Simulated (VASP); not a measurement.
A convergence study with VASP on C (graphite): a few settings are varied, all else stays as given below, so the limit is that of these other settings. The cell's lengths are 1 % over those of the tabulated start and one atom is moved, so it is off equilibrium.

```
C
1.0
    1.24230    -2.15173     0.00000
    1.24230     2.15173     0.00000
    0.00000     0.00000     6.77710
C
4
Direct
  0.00000   0.00000   0.25000
  0.00000   0.00000   0.75000
  0.33333   0.66667   0.25000
  0.69106   0.35772   0.75000
```

All values below come from PBE GGA, VASP's PBE PAW potentials (set 64) (plane waves; VASP 6.6.1). The last row used: ADDGRID = .TRUE., 600 eV cut-off, 16×16×5 Γ-centred mesh, first-order Methfessel-Paxton smearing of 0.10 eV, potentials C.

```csv
setting,E (eV/atom),pressure (GPa),largest force (eV/Å),plane waves
"ADDGRID = unset, ENCUT = 300, PREC = Low",-9.2339,-19.66,3.223,445
"ADDGRID = unset, ENCUT = 300, PREC = Normal",-9.2337,-19.66,3.225,445
"ADDGRID = .TRUE., ENCUT = 300, PREC = Normal",-9.2337,-19.66,3.224,445
"ADDGRID = .TRUE., ENCUT = 300, PREC = Accurate",-9.2331,-19.63,3.224,445
"ADDGRID = unset, ENCUT = 400, PREC = Low",-9.1952,-5.95,3.103,667
"ADDGRID = unset, ENCUT = 400, PREC = Normal",-9.1950,-5.95,3.106,667
"ADDGRID = .TRUE., ENCUT = 400, PREC = Normal",-9.1950,-5.95,3.105,667
"ADDGRID = .TRUE., ENCUT = 400, PREC = Accurate",-9.1940,-5.99,3.106,667
"ADDGRID = unset, ENCUT = 500, PREC = Low",-9.1870,-3.72,3.091,939
"ADDGRID = unset, ENCUT = 500, PREC = Normal",-9.1868,-3.72,3.092,939
"ADDGRID = .TRUE., ENCUT = 500, PREC = Normal",-9.1868,-3.72,3.092,939
"ADDGRID = .TRUE., ENCUT = 500, PREC = Accurate",-9.1868,-3.72,3.092,939
"ADDGRID = unset, ENCUT = 600, PREC = Low",-9.1892,-4.17,3.093,1238
"ADDGRID = unset, ENCUT = 600, PREC = Normal",-9.1889,-4.17,3.095,1238
"ADDGRID = .TRUE., ENCUT = 600, PREC = Normal",-9.1889,-4.17,3.095,1238
"ADDGRID = .TRUE., ENCUT = 600, PREC = Accurate",-9.1889,-4.17,3.095,1238
```

Left out are rungs that failed or repeat a setting and relaxations that didn't move; long series are thinned to 24 rows.

The compound is C in the graphite structure. The cell was not relaxed at this level, it is distorted from the ideal structure.
